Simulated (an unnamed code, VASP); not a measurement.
# Au (Au wire along [110], 4 atoms a period): VASP beside the unnamed code, part 2 of 2

Aim: how closely do two programs agree when they are given the same cell, functional and k mesh? Of the first pair: The structure shown is the start of the unnamed-code relaxation below; VASP solves that cell, so the two are compared at the walk's first step.

VASP 6.6.1 and the unnamed code.

So far: Set-up; the unnamed code: relaxation, PBE; VASP: single point, PBE, start cell, pair 1.

**3. VASP: single point, PBE, start cell, pair 1 (continued)**

Level of this step: PBE; plane waves and PAW (Au) (VASP).

Numbers of over 12 decimals in the logs are rounded to 6 here.

From OUTCAR (step 3):

```text
ion  position               nearest neighbor table
   1  0.310  0.500  0.000-   4 2.94   4 2.94   3 2.94   3 2.94
   2  0.690  0.500  0.000-   4 2.94   4 2.94   3 2.94   3 2.94
   3  0.500  0.349  0.500-   4 2.94   2 2.94   1 2.94   1 2.94   2 2.94
   4  0.500  0.651  0.500-   3 2.94   2 2.94   1 2.94   1 2.94   2 2.94

  LATTYP: Found a simple orthorhombic cell.
 ALAT       =     2.9415640000
 B/A-ratio  =     3.3118436315
 C/A-ratio  =     3.7259090742

 Subroutine GETGRP returns: Found  8 space group operations
 (whereof  4 operations were pure point group operations)

The static configuration has the point symmetry C_2v.
 The point group associated with its full space group is D_2h.

 Found     15 irreducible k-points:

   k-points           NKPTS =     15   k-points in BZ     NKDIM =     15   number of bands    NBANDS=     28

   dimension x,y,z NGX =    72 NGY =   64 NGZ =   20
   dimension x,y,z NGXF=   144 NGYF=  128 NGZF=   40

   ENCUT  =  400.0 eV  29.40 Ry    5.42 a.u.  17.87 15.89  4.80*2*pi/ulx,y,z

   NELECT =      44.0000    total number of electrons

 k-points in reciprocal lattice and weights: Automatic mesh
   0.00000000  0.00000000  0.00000000       0.036
   0.00000000  0.00000000  0.03571429       0.071
   0.00000000  0.00000000  0.07142857       0.071
   0.00000000  0.00000000  0.10714286       0.071
   0.00000000  0.00000000  0.14285714       0.071
   0.00000000  0.00000000  0.17857143       0.071
   0.00000000  0.00000000  0.21428571       0.071
   0.00000000  0.00000000  0.25000000       0.071
   0.00000000  0.00000000  0.28571429       0.071
[...]
0.00000000  0.00000000  0.46428571       0.071
   0.00000000  0.00000000  0.50000000       0.036

 average (electrostatic) potential at core
       1 -74.5123       2 -74.5123       3 -74.4986       4 -74.4986

 E-fermi :  -2.1503

 k-point     1 :       0.0000    0.0000    0.0000
  band No.  band energies     occupation
    ...
     19      -3.6781      2.00000
     20      -3.6286      2.00000
     21      -3.4879      2.00000
     22      -3.4858      2.00000
     23      -2.9633      2.00000
     24      -1.8007      0.00184
     25      -0.0482      0.00000
     26       0.0435      0.00000
     27       1.5002      0.00000
     28       2.7963      0.00000

 k-point     2 :       0.0000    0.0000    0.0357
  band No.  band energies     occupation
    ...
     19      -3.6556      2.00000
     20      -3.6519      2.00000
     21      -3.5167      2.00000
     22      -3.4958      2.00000
     23      -2.9369      2.00000
     24      -1.7728      0.00105
     25       0.0078      0.00000
     26       0.0863      0.00000
     27       1.5476      0.00000
     28       2.8201      0.00000

 k-point     3 :       0.0000    0.0000    0.0714
  band No.  band energies     occupation
    ...
     19      -3.7144      2.00000
     20      -3.6189      2.00000
     21      -3.5926      2.00000
     22      -3.4976      2.00000
     23      -2.8620      2.00000
     24      -1.6925      0.00021
     25       0.1686      0.00000
     26       0.2111      0.00000
     27       1.6861      0.00000
     28       2.8905      0.00000

  Total       -3.2295955     -1.1102562     -7.9385882      0.0000000      0.0000000      0.0000000
  in kB      -16.4748599     -5.6636551    -40.4964430      0.0000000      0.0000000      0.0000000
  external PRESSURE =     -20.8783193 kB  Pullay stress =       0.0000000 kB

  energy-cutoff  :      400.00
  volume of cell :      314.08
      direct lattice vectors                 reciprocal lattice vectors
    10.960000000  0.000000000  0.000000000     0.091240876  0.000000000  0.000000000
     0.000000000  9.742000000  0.000000000     0.000000000  0.102648327  0.000000000
     0.000000000  0.000000000  2.941564000     0.000000000  0.000000000  0.339955208

 POSITION                                       TOTAL-FORCE (eV/Angst)
 -----------------------------------------------------------------------------------
      3.40000      4.87078      0.00000         0.802395      0.000000      0.000000
      7.56000      4.87078      0.00000        -0.802395      0.000000      0.000000
      5.48000      3.40000      1.47078         0.000000      0.437903      0.000000
      5.48000      6.34156      1.47078         0.000000     -0.437903      0.000000
 -----------------------------------------------------------------------------------
    total drift:                               -0.000000     -0.000001      0.000000

  FREE ENERGIE OF THE ION-ELECTRON SYSTEM (eV)
  ---------------------------------------------------
  free  energy   TOTEN  =        -9.6743151397 eV

  energy  without entropy=       -9.6638241031  energy(sigma->0) =       -9.66906962

 total charge
# of ion       s       p       d       tot
------------------------------------------
    1        0.538   0.146   8.826   9.511
    2        0.538   0.146   8.826   9.511
    3        0.518   0.171   8.827   9.516
    4        0.518   0.171   8.827   9.516
--------------------------------------------------
tot          2.112   0.635  35.306  38.054

[... 3 further parts left out ...]
```

**4. Side by side**

Known differences besides the potentials themselves: the data sets hold 76 valence electrons in the unnamed code (on its PAW soft_1 files) and 44 in VASP; the cutoff is 420 eV in the unnamed code and 400 eV in VASP. Total energies have different zeros and are not compared.

Forces (eV/Å; atoms numbered as in POSCAR):

| atom | unnamed code x, y, z | VASP x, y, z |
| --- | --- | --- |
| Au1 | 0.799, 0.000, 0.000 | 0.802, 0.000, 0.000 |
| Au2 | -0.799, 0.000, 0.000 | -0.802, 0.000, 0.000 |
| Au3 | 0.000, 0.433, 0.000 | 0.000, 0.438, 0.000 |
| Au4 | 0.000, -0.433, 0.000 | 0.000, -0.438, 0.000 |

The forces differ by 2.6 meV/Å r.m.s., which is 0.7 % of the r.m.s. force of 0.373 eV/Å (both taken over all components).

**5. The unnamed code: relaxation, PBE**

This run makes the geometry at which the two programs are then compared. The cell compared in this pair holds 290.69 Å³, against 314.08 Å³ for the pair before.

The structure compared here is the end of the unnamed-code relaxation.

This is the run of step 2 again, met here at its other cell.

**6. VASP: single point, PBE, cell relaxed in part, pair 2**

The same cell, functional, mesh and smearing now go to VASP, with its own data sets.

Input file INCAR:

```
SYSTEM = Au
PREC = Accurate
ENCUT = 500
EDIFF = 1E-06
NELM = 120
ISMEAR = -1
SIGMA = 0.05
LREAL = .FALSE.
ALGO = Normal
GGA = PE
NBANDS = 28
LASPH = .TRUE.
LORBIT = 11
LWAVE = .FALSE.
LCHARG = .FALSE.
ISIF = 2
GGA_COMPAT = .FALSE.
```

Input file POSCAR:

```
Au
1.0
   10.9600000000      0.0000000000      0.0000000000
    0.0000000000      9.7420000000      0.0000000000
    0.0000000000      0.0000000000      2.7225349392
Au
4
Direct
    0.3369934600      0.4999776333      0.0000000000
    0.6630065400      0.4999776333      0.0000000000
    0.5000000000      0.3206675955      0.5000000000
    0.5000000000      0.6792876710      0.5000000000
```

Input file KPOINTS:

```
Automatic mesh
0
Gamma
1 1 28
0 0 0
```

The projector-augmented-wave data sets are Au (PBE family, release 64).

Launch:

```sh
> mpirun -np 1 vasp_std
```

The program printed:

```text
[... set-up lines as in an earlier step ...]
 entering main loop
       N       E                     dE             d eps       ncg     rms          rms(c)
DAV:   1     0.284273265104E+03    0.28427E+03   -0.17067E+04   840   0.121E+03
DAV:   2     0.100840974056E+02   -0.27419E+03   -0.25890E+03  1116   0.231E+02
DAV:   3    -0.103761184201E+02   -0.20460E+02   -0.19563E+02   944   0.606E+01
DAV:   4    -0.108116885263E+02   -0.43557E+00   -0.43424E+00   952   0.931E+00
[...]
DAV:  15    -0.101268441220E+02   -0.23966E-05   -0.16547E-07   544   0.144E-03    0.328E-04
DAV:  16    -0.101268484229E+02   -0.43009E-05   -0.92449E-07   620   0.202E-03    0.292E-04
DAV:  17    -0.101268485775E+02   -0.15458E-06   -0.55249E-08   572   0.816E-04
   1 F= -.10126849E+02 E0= -.10122291E+02  d E =-.911431E-02
```

From OUTCAR (step 6):

```text
  Total        0.0916566      0.3107872     -0.1801709      0.0000000      0.0000000      0.0000000
  in kB        0.5051754      1.7129376     -0.9930314      0.0000000      0.0000000      0.0000000
  external PRESSURE =       0.4083605 kB  Pullay stress =       0.0000000 kB

 POSITION                                       TOTAL-FORCE (eV/Angst)
 -----------------------------------------------------------------------------------
      3.69345      4.87078      0.00000        -0.015740     -0.000000      0.000000
      7.26655      4.87078      0.00000         0.015740     -0.000000      0.000000
      5.48000      3.12394      1.36127         0.000000     -0.012784      0.000000
      5.48000      6.61762      1.36127         0.000000      0.012784      0.000000
 -----------------------------------------------------------------------------------
    total drift:                                0.000000     -0.000001      0.000000

  FREE ENERGIE OF THE ION-ELECTRON SYSTEM (eV)
  ---------------------------------------------------
  free  energy   TOTEN  =       -10.1268485775 eV

  energy  without entropy=      -10.1177342627  energy(sigma->0) =      -10.12229142

[... 1 part as in an earlier step ...]

[... 2 further parts left out ...]
[key lines of the parts left out:]
E-fermi :  -1.8459
```

**7. Differences**

What differs besides the data sets and the points named for the pairs above, as far as they apply: the data sets hold 76 valence electrons in the unnamed code (on its PAW soft_1 files) and 44 in VASP; the cutoff is 420 eV in the unnamed code and 500 eV in VASP; the unnamed code's pressure holds a Pulay correction, VASP's none. Total energies have different zeros and are not compared.

Both answers:

| quantity | unnamed code | VASP | difference |
| --- | --- | --- | --- |
| pressure (GPa) | 0.09 | 0.04 | +0.05 |

The largest component of a force difference here is 8 meV/Å.

**8. What came out**

| Quantity | Value |
| --- | --- |
| r.m.s. force difference (single point, PBE, start cell, pair 1) | 0.69 % of the r.m.s. force |
| difference in pressure (single point, PBE, cell relaxed in part, pair 2) | 0.047 GPa |

The r.m.s. force difference is 0.69 % of the r.m.s. force (single point, PBE, start cell, pair 1), within the 3 % picked in this series as the mark of a large difference. The data sets hold unlike numbers of valence electrons (76 in the unnamed code and 44 in VASP), so part of the differences may come from the potentials. How closely two codes agree says nothing of how well the functional describes the real material.

[Lines on the potential files, build, host, timing and source positions are cut from VASP's logs without a mark.]

[Logs are printed without paths, hosts, clocks, repeated set-up lines and the standing remarks that a program may print on its own settings, such as how far it seeks lower states.]

[Hosts, paths, dates, database ids (printed as entryN), source tags and the programs' standing remarks are cut or masked in the printed files.]

[VASP runs that did not converge can be left out without a line of their own.]
